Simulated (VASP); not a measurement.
# Hf2NO2 in VASP: a series of runs

Runs on Hf2NO2. Level: PBE+D3(BJ). Tasks: single point.

All numbers are computed with VASP 6.6.1; they aren't measurements. Logs are shortened: lines on timing, memory, paths and dates and some standing lists are left out, and cuts for length are marked.

## (1) The cell of the first run

The cell holds a slab with vacuum, 5 atoms: a = 3.217 Å, b = 3.217 Å, c = 34.000 Å, α = 90.00°, β = 90.00°, γ = 120.00°.

## (2) Single point, PBE+D3(BJ)

INCAR

```
SYSTEM = Hf2NO2
PREC     = Accurate       ! precision mode
ENCUT    = 520            ! plane-wave cutoff, eV
EDIFF    = 1E-6           ! SCF threshold, eV
ISMEAR   = 0              ! smearing method
SIGMA    = 0.1            ! smearing width, eV
LREAL    = .FALSE.        ! projectors in reciprocal space
LASPH    = .TRUE.         ! aspherical terms in the spheres
NELM     = 120            ! most SCF steps
ALGO     = Normal         ! electronic algorithm
ISIF     = 2              ! what is computed and relaxed
LWAVE    = .FALSE.        ! write WAVECAR
LCHARG   = .FALSE.        ! write CHGCAR
LDIPOL   = .TRUE.       
IDIPOL   = 3            
DIPOL    = 0.5 0.5 0.500
GGA      = PE             ! functional
IVDW     = 12             ! dispersion correction
NBANDS   = 26             ! bands
GGA_COMPAT= .FALSE.      
NELMDL   = -8
```

KPOINTS

```
regular mesh
0
G
  6 6 1
  0 0 0
```

POSCAR

```
Hf2NO2
1.0
    3.2174135522      0.0000000000      0.0000000000
   -1.6087067761      2.7863618707      0.0000000000
    0.0000000000      0.0000000000     34.0000000000
Hf N O
2 1 2
Direct
    0.3333333333      0.6666666667      0.5392948453
    0.6666666667      0.3333333333      0.4607051547
    0.0000000000      0.0000000000      0.5000000000
    0.6666666667      0.3333333333      0.5682975771
    0.3333333333      0.6666666667      0.4317024229
```

Potentials or basis: VASP PAW PBE potentials, release 64 (Hf_pv, N, O).

The run is started by

```bash
cat potpaw_PBE.64/Hf_pv/POTCAR potpaw_PBE.64/N/POTCAR potpaw_PBE.64/O/POTCAR > POTCAR
mpirun -np 1 vasp_std > vasp.out
```

OUTCAR:

```text
SYSTEM = Hf2NO2
   PREC = Accurate
   ENCUT = 520
   EDIFF = 1E-6
   ISMEAR = 0
   LREAL = .FALSE.
   LASPH = .TRUE.
   NELM = 120
   ISIF = 2
   GGA = PE
   IVDW = 12
   NELMDL = -8
 IVDW          = 12

 ion  position               nearest neighbor table
   1  0.333  0.667  0.539-   4 2.10   4 2.10   4 2.10   3 2.29   3 2.29   3 2.29   2 3.25   2 3.25
                             2 3.25
   2  0.667  0.333  0.461-   5 2.10   5 2.10   5 2.10   3 2.29   3 2.29   3 2.29   1 3.25   1 3.25
                             1 3.25
   3  0.000  0.000  0.500-   1 2.29   2 2.29   2 2.29   1 2.29   2 2.29   1 2.29
   4  0.667  0.333  0.568-   1 2.10   1 2.10   1 2.10
   5  0.333  0.667  0.432-   2 2.10   2 2.10   2 2.10

  LATTYP: Found a hexagonal cell.
 ALAT       =     3.2174135522
 C/A-ratio  =    10.5674944947

  Lattice vectors:

 A1 = (   3.2174135522,   0.0000000000,   0.0000000000)
 A2 = (  -1.6087067761,   2.7863618707,   0.0000000000)
 A3 = (   0.0000000000,   0.0000000000,  34.0000000000)

Analysis of symmetry for initial positions (statically):
=====================================================================
 Subroutine PRICEL returns:
 Original cell was already a primitive cell.

 Routine SETGRP: Setting up the symmetry group for a
 hexagonal supercell.

 Subroutine GETGRP returns: Found 12 space group operations
 (whereof 12 operations were pure point group operations)
 out of a pool of 24 trial point group operations.

The static configuration has the point symmetry D_3d.

Analysis of symmetry for dynamics (positions and initial velocities):
=====================================================================
 Subroutine PRICEL returns:
 Original cell was already a primitive cell.

 Routine SETGRP: Setting up the symmetry group for a
 hexagonal supercell.

 Subroutine GETGRP returns: Found 12 space group operations
 (whereof 12 operations were pure point group operations)
 out of a pool of 24 trial point group operations.

The dynamic configuration has the point symmetry D_3d.

 Subroutine INISYM returns: Found 12 space group operations
 (whereof 12 operations are pure point group operations),
 and found     1 'primitive' translations

----------------------------------------------------------------------------------------

                                     Primitive cell

  volume of cell :     304.8059

  direct lattice vectors                    reciprocal lattice vectors
     3.217413552  0.000000000  0.000000000     0.310808662  0.179445464  0.000000000
    -1.608706776  2.786361871  0.000000000     0.000000000  0.358890929  0.000000000
     0.000000000  0.000000000 34.000000000     0.000000000  0.000000000  0.029411765

  length of vectors
     3.217413552  3.217413552 34.000000000     0.358890929  0.358890929  0.029411765

  position of ions in fractional coordinates (direct lattice)
     0.333333333  0.666666667  0.539294845
     0.666666667  0.333333333  0.460705155
     0.000000000  0.000000000  0.500000000
     0.666666667  0.333333333  0.568297577
     0.333333333  0.666666667  0.431702423

  ion indices of the primitive-cell ions
   primitive index   ion index
                 1           1
                 2           2
                 3           3
                 4           4
                 5           5

----------------------------------------------------------------------------------------

 KPOINTS: regular mesh

Automatic generation of k-mesh.
 Grid dimensions read from file:
 generate k-points for:    6    6    1

 Generating k-lattice:

  Cartesian coordinates                     Fractional coordinates (reciprocal lattice)
     0.051801444  0.029907577  0.000000000     0.166666667  0.000000000  0.000000000
     0.000000000  0.059815155  0.000000000     0.000000000  0.166666667  0.000000000
     0.000000000  0.000000000  0.029411765     0.000000000  0.000000000  1.000000000

  Length of vectors
     0.059815155  0.059815155  0.029411765

  Shift w.r.t. Gamma in fractional coordinates (k-lattice)
     0.000000000  0.000000000  0.000000000

 Subroutine IBZKPT returns following result:
 ===========================================

 Found      7 irreducible k-points:

 Following reciprocal coordinates:
            Coordinates               Weight
  0.000000  0.000000  0.000000      1.000000
  0.166667  0.000000  0.000000      6.000000
  0.333333  0.000000  0.000000      6.000000
  0.500000  0.000000  0.000000      3.000000
  0.166667  0.166667  0.000000      6.000000
  0.333333  0.166667  0.000000     12.000000
  0.333333  0.333333  0.000000      2.000000
   k-points           NKPTS =      7   k-points in BZ     NKDIM =      7   number of bands    NBANDS=     26
   number of dos      NEDOS =    301   number of ions     NIONS =      5
   total plane-waves  NPLWV = 147456
   dimension x,y,z NGX =    24 NGY =   24 NGZ =  256
   dimension x,y,z NGXF=    48 NGYF=   48 NGZF=  512
   ions per type =               2   1   2
   NGX,Y,Z   is equivalent  to a cutoff of  12.40, 12.40, 12.52 a.u.
   NGXF,Y,Z  is equivalent  to a cutoff of  24.80, 24.80, 25.03 a.u.
 SYSTEM =  Hf2NO2
   PREC   = accura    normal or accurate (medium, high low for compatibility)
   ISTART =      0    job   : 0-new  1-cont  2-samecut
   ICHARG =      2    charge: 1-file 2-atom 10-const
   ISPIN  =      1    spin polarized calculation?
   LNONCOLLINEAR =      F non collinear calculations
   LSORBIT =      F    spin-orbit coupling
   LASPH  =      T    aspherical Exc in radial PAW
   ENCUT  =  520.0 eV  38.22 Ry    6.18 a.u.   5.98  5.98 63.22*2*pi/ulx,y,z
   NELM   =    120;   NELMIN=  2; NELMDL= -8     # of ELM steps
   EDIFF  = 0.1E-05   stopping-criterion for ELM
   LREAL  =      F    real-space projection
   EDIFFG = 0.1E-04   stopping-criterion for IOM
   NSW    =      0    number of steps for IOM
   IBRION =     -1    ionic relax: 0-MD 1-quasi-New 2-CG
   NFREE  =      0    steps in history (QN), initial steepest desc. (CG)
   ISIF   =      2    stress and relaxation
   ISYM   =      2    0-nonsym 1-usesym 2-fastsym
   POTIM  = 0.5000    time-step for ionic-motion
   TEBEG  =    0.0;   TEEND  =   0.0 temperature during run
   PSTRESS=    0.0 pullay stress
   NELECT =      37.0000    total number of electrons
   NUPDOWN=      -1.0000    fix difference up-down
   EMIN   =  10.00;   EMAX   =-10.00  energy-range for DOS
   EFERMI =   0.00;   METHOD = LEGACY
   ISMEAR =     0;   SIGMA  =   0.10  broadening in eV -4-tet -1-fermi 0-gaus
   EFERMI_NEDOS =   21; number of points for ismear=-14 and -15
   IALGO  =     38    algorithm
   IMIX   =      4    mixing-type and parameters
     AMIX     =   0.40;   BMIX     =  1.00
     AMIX_MAG =   1.60;   BMIX_MAG =  1.00
  volume/ion in A,a.u.               =      60.96       411.39
  Fermi-wavevector in a.u.,A,eV,Ry     =   0.810589  1.531792  8.939780  0.657055
  Thomas-Fermi vector in A             =   1.919793
   LORBIT       =      0    0 simple, 1 ext, 2 COOP (PROOUT), +10 PAW based schemes
   GGA     = PE    functional components
   LHFCALC =     F    Hartree Fock is set to
   AEXX    =    0.0000 exact exchange contribution
   IVDW    =    12    specifies the selected vdW correction
   LEPSILON=     F    determine dielectric tensor
   LRPA    =     F    only Hartree local field effects (RPA)
 non-spin polarized calculation
 Gauss-broadening in eV      SIGMA  =   0.10
  energy-cutoff  :      520.00
  volume of cell :      304.81
 maximum number of plane-waves:      8298
 NGX is ok and might be reduce to    24
   NGX = 11   NGY = 11   NGZ =127

 dipolmoment           0.000000      0.000000     -0.000000 electrons x Angstroem

 number of electron      37.0000002 magnetization

 dipolmoment           0.000000      0.000000      0.000000 electrons x Angstroem

 Free energy of the ion-electron system (eV)
  ---------------------------------------------------
  ext. energy  EPLUGINS =         0.00000000
  ---------------------------------------------------
  free energy    TOTEN  =       -51.10530486 eV

  energy without entropy =      -51.07618935  energy(sigma->0) =      -51.09074711

 E-fermi :  -2.3127     XC(G=0):  -2.6525

 val. band max:       -2.3184520153   @ k =   0.1667   0.0000   0.0000
 cond. band min:      -2.3083248365   @ k =   0.3333   0.1667   0.0000
 fundamental gap:      0.0101271788
 Fermi energy:        -2.3126801484

 k-point     1 :       0.0000    0.0000    0.0000
  band No.  band energies     occupation
      1     -34.6458      2.00000
      2     -34.2531      2.00000
      3     -34.0767      2.00000
      4     -34.0767      2.00000
      5     -34.0418      2.00000
      6     -34.0418      2.00000
[... 18 lines left out ...]
     25       0.8621      0.00000
     26       1.3128      0.00000

 k-point     2 :       0.1667    0.0000    0.0000
  band No.  band energies     occupation
      1     -34.5832      2.00000
      2     -34.3470      2.00000
      3     -34.2437      2.00000
      4     -34.1595      2.00000
      5     -34.1243      2.00000
      6     -34.0707      2.00000
[... 18 lines left out ...]
     25       1.2505      0.00000
     26       1.3787      0.00000

 k-point     3 :       0.3333    0.0000    0.0000
  band No.  band energies     occupation
      1     -34.7048      2.00000
      2     -34.6149      2.00000
      3     -34.4186      2.00000
      4     -34.2122      2.00000
      5     -34.1737      2.00000
      6     -34.1338      2.00000
[... 18 lines left out ...]
     25       2.2950      0.00000
     26       3.0976      0.00000

 k-point     4 :       0.5000    0.0000    0.0000
  band No.  band energies     occupation
      1     -34.8833      2.00000
      2     -34.7763      2.00000
      3     -34.3288      2.00000
      4     -34.2542      2.00000
      5     -34.1896      2.00000
      6     -34.1662      2.00000
[... 18 lines left out ...]
     25       2.6636      0.00000
     26       3.0598      0.00000

 k-point     5 :       0.1667    0.1667    0.0000
  band No.  band energies     occupation
      1     -34.5499      2.00000
      2     -34.5497      2.00000
      3     -34.4399      2.00000
      4     -34.2169      2.00000
      5     -34.1873      2.00000
      6     -34.1442      2.00000
[... 18 lines left out ...]
     25       2.1460      0.00000
     26       2.3410      0.00000

 k-point     6 :       0.3333    0.1667    0.0000
  band No.  band energies     occupation
      1     -34.7779      2.00000
      2     -34.7038      2.00000
      3     -34.3643      2.00000
      4     -34.3297      2.00000
      5     -34.2674      2.00000
      6     -34.1775      2.00000
[... 18 lines left out ...]
     25       2.9686      0.00000
     26       3.0192      0.00000

 k-point     7 :       0.3333    0.3333    0.0000
  band No.  band energies     occupation
      1     -34.6620      2.00000
      2     -34.6620      2.00000
      3     -34.5871      2.00000
      4     -34.4384      2.00000
      5     -34.2311      2.00000
      6     -34.2311      2.00000
[... 18 lines left out ...]
     25       3.4051      0.00000
     26       3.7867      0.00000

------------------------ aborting loop because EDIFF is reached ----------------------------------------

 vacuum level on the upper side and lower side of the slab       (xc-potential included)        -0.007        -0.007

 Edisp (eV)   -0.95613

 E8    (eV) :    -0.4508

  FORCE on cell =-STRESS in cart. coord.  units (eV):
  Direction    XX          YY          ZZ          XY          YZ          ZX
  --------------------------------------------------------------------------------------
  -------------------------------------------------------------------------------------
  Total      -1.01387    -1.01387    -0.81643     0.00000     0.00000     0.00000
  in kB      -5.32927    -5.32927    -4.29147     0.00000     0.00000     0.00000
  external pressure =       -4.98 kB  Pullay stress =        0.00 kB

 VOLUME and BASIS-vectors are now :
 -----------------------------------------------------------------------------
  energy-cutoff  :      520.00
  volume of cell :      304.81
      direct lattice vectors                 reciprocal lattice vectors
     3.217413552  0.000000000  0.000000000     0.310808662  0.179445464  0.000000000
    -1.608706776  2.786361871  0.000000000     0.000000000  0.358890929  0.000000000
     0.000000000  0.000000000 34.000000000     0.000000000  0.000000000  0.029411765

 POSITION                                       TOTAL-FORCE (eV/Angst)
 -----------------------------------------------------------------------------------
     -0.00000      1.85757     18.33602         0.000000      0.000000      0.052024
      1.60871      0.92879     15.66398        -0.000000      0.000000     -0.052024
      0.00000      0.00000     17.00000         0.000000      0.000000     -0.000000
      1.60871      0.92879     19.32212        -0.000000      0.000000     -0.191502
     -0.00000      1.85757     14.67788         0.000000      0.000000      0.191502
 -----------------------------------------------------------------------------------
    total drift:                                0.000000      0.000000      0.000000

  FREE ENERGIE OF THE ION-ELECTRON SYSTEM (eV)
  ---------------------------------------------------
  free  energy   TOTEN  =       -52.0614326940 eV

  energy  without entropy=      -52.0323171893  energy(sigma->0) =      -52.04687494

 vacuum level on the upper side and lower side of the slab         2.203         2.203
```

Run time: 3.7 min. Hardware: 1 thread of AMD EPYC 7R13, shared host; peak memory 0.4 GiB.

Results:

| Property | Result |
| --- | --- |
| Free energy | -52.0614 eV |
| Largest force | 0.192 eV/Å |
| Band gap on the k mesh | zero (an odd number of electrons rules out a gap without spin polarisation) |
| Dispersion energy per atom | -0.191 eV |

Forces in eV/Å, atoms in the order of the input:
```
Hf   0.000  0.000  0.052
Hf   0.000  0.000 -0.052
N    0.000  0.000  0.000
O    0.000  0.000 -0.192
O    0.000  0.000  0.192
```

Levels at points of the mesh, in eV from the Fermi level:
```tsv
k point	band 14	band 15	band 16	band 17	band 18	band 19	band 20	band 21	band 22	band 23
(0.00, 0.00, 0.00)	-5.82	-5.77	-3.91	-3.45	-3.45	0.62	0.62	0.69	2.33	2.48
(0.50, 0.00, 0.00)	-5.32	-5.08	-5.04	-4.19	-4.09	-0.84	1.94	3.03	3.63	3.65
```

Caveat: the k points lie up to 0.38 Å⁻¹ apart, too coarse for converged energies and pressures of a metal; spin-orbit coupling is left out, which moves the levels of the heavy elements; an odd number of electrons without spin polarisation forces a metal; a magnetic or distorted state may lie lower.

## (3) Single point, PBE+D3(BJ) (biaxial strain -0.040, then relaxed in part)

INCAR

```
  ALGO = Normal
  DIPOL = 0.5 0.5 0.500
  EDIFF = 1E-6
  ENCUT = 520
  GGA = PE
  GGA_COMPAT = False
  IDIPOL = 3
  ISIF = 2
  ISMEAR = 0
  IVDW = 12
  LASPH = True
  LCHARG = False
  LDIPOL = True
  LREAL = False
  LWAVE = False
  NBANDS = 26
  NELM = 120
  NELMDL = -8
  PREC = Accurate
  SIGMA = 0.1
```

KPOINTS

```
k-points
0
Gamma
  12 12 1
```

POSCAR

```
Hf2NO2
1.0
    3.0856901092      0.0000000000      0.0000000000
   -1.5428450546      2.6722860228      0.0000000000
    0.0000000000      0.0000000000     34.0000000000
Hf N O
2 1 2
Direct
    0.3333333333      0.6666666667      0.5400407371
    0.6666666667      0.3333333333      0.4599592629
    0.0000000000      0.0000000000      0.5000000000
    0.6666666667      0.3333333333      0.5712530964
    0.3333333333      0.6666666667      0.4287469036
```

Potentials or basis: VASP PAW PBE potentials, release 64 (Hf_pv, N, O).

The run is started by

```bash
cat potpaw_PBE.64/Hf_pv/POTCAR potpaw_PBE.64/N/POTCAR potpaw_PBE.64/O/POTCAR > POTCAR
mpirun -np 1 vasp_std > vasp.out
```

Wall time 8 min (1 thread of AMD EPYC 7R13, shared host); peak memory 0.45 GiB.

The run converged. Its results:

```yaml
Free_energy: -51.8364 eV
Largest_force: 0.212 eV/Å
Band_gap_on_the_k_mesh: zero (an odd number of electrons rules out a gap without spin polarisation)
Dispersion_energy_per_atom: -0.207 eV
```

Forces on the atoms (eV/Å):
```
Hf   0.000  0.000  0.068
Hf   0.000  0.000 -0.068
N    0.000  0.000  0.000
O    0.000  0.000 -0.212
O    0.000  0.000  0.212
```

Levels at points of the mesh, in eV from the Fermi level:
| k point | band 16 | band 17 | band 18 | band 19 | band 20 | band 21 |
| --- | --- | --- | --- | --- | --- | --- |
| (0.00, 0.00, 0.00) | -3.98 | -3.29 | -3.29 | 0.85 | 0.99 | 0.99 |
| (0.50, 0.00, 0.00) | -5.02 | -4.09 | -3.89 | -1.08 | 1.58 | 4.15 |

Caveat: the cell differs from its parent crystal (biaxial strain -0.040, then relaxed in part); spin-orbit coupling is left out, which moves the levels of the heavy elements; an odd number of electrons without spin polarisation forces a metal; a magnetic or distorted state may lie lower.

[end of part 1 of 2]

The gap in the log of VASP goes by the Fermi energy; the results here count the filled bands.